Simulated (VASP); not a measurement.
VASP runs on InPd (space group Pm-3m) share one base input (PBE GGA, plane waves, VASP's PBE PAW potentials (set 64)) and change the settings named in each case.

INCAR:
```
SYSTEM  =  InPd
PREC  =  Accurate; ENCUT  =  300; LREAL  =  F
LASPH  =  T
EDIFF  =  1E-6; NELM  =  100; ALGO  =  Normal
LMAXMIX  =  4
ISMEAR  =  0; SIGMA  =  0.272
GGA  =  PE
ISIF  =  2
LWAVE  =  F; LCHARG  =  F
```

KPOINTS:
```
kpoints
0
G
10 10 10
```

File POSCAR:
```
InPd
1
    3.3311010000     0.0000000000     0.0000000000
    0.0000000000     3.3311010000     0.0000000000
    0.0000000000     0.0000000000     3.3311010000
In Pd
1 1
Direct
  0.0000000000   0.0000000000   0.0000000000
  0.5000000000   0.5000000000   0.5000000000
```

POTCAR, in this order: In_d Pd (PBE.64 set). Program: vasp_std.

```json
[
 {"change": "base run", "E(σ→0) (eV/atom)": "-4.3741", "pressure (GPa)": "-2.64", "−TS (eV)": "-0.0266"},
 {"change": "GGA = PS", "E(σ→0) (eV/atom)": "-4.9676", "pressure (GPa)": "-8.61", "−TS (eV)": "-0.0267"},
 {"change": "GGA_COMPAT = .FALSE., LNONCOLLINEAR = .TRUE., LSORBIT = .TRUE., MAGMOM = 0.0 0.0 0.0 0.0 0.0 0.0, program vasp_ncl", "E(σ→0) (eV/atom)": "-4.4070", "pressure (GPa)": "-2.71", "−TS (eV)": "-0.0269"},
 {"change": "KPOINTS 4×4×4 Γ-centred mesh", "E(σ→0) (eV/atom)": "-4.3701", "pressure (GPa)": "-2.75", "−TS (eV)": "-0.0443"}
]
```
 Energies of different potentials or functionals have different zeros.  Unless said otherwise, spin-orbit coupling is left out, though it shifts the bands of the heavy elements here. At 300 eV the pressure can carry a Pulay error.

Left out are runs that ran out of time, are held back, or changed the cell or the kind of run, fixed moments of cells without a moment, rows past the twelfth, gaps on odd meshes, pressures of charged cells and columns that move by less than the noise.

The structure comes from a computed database's InPd entry; how it stands against other phases isn't given here. The cell was not relaxed at this level, its lattice was scaled by up to 2.5 %.
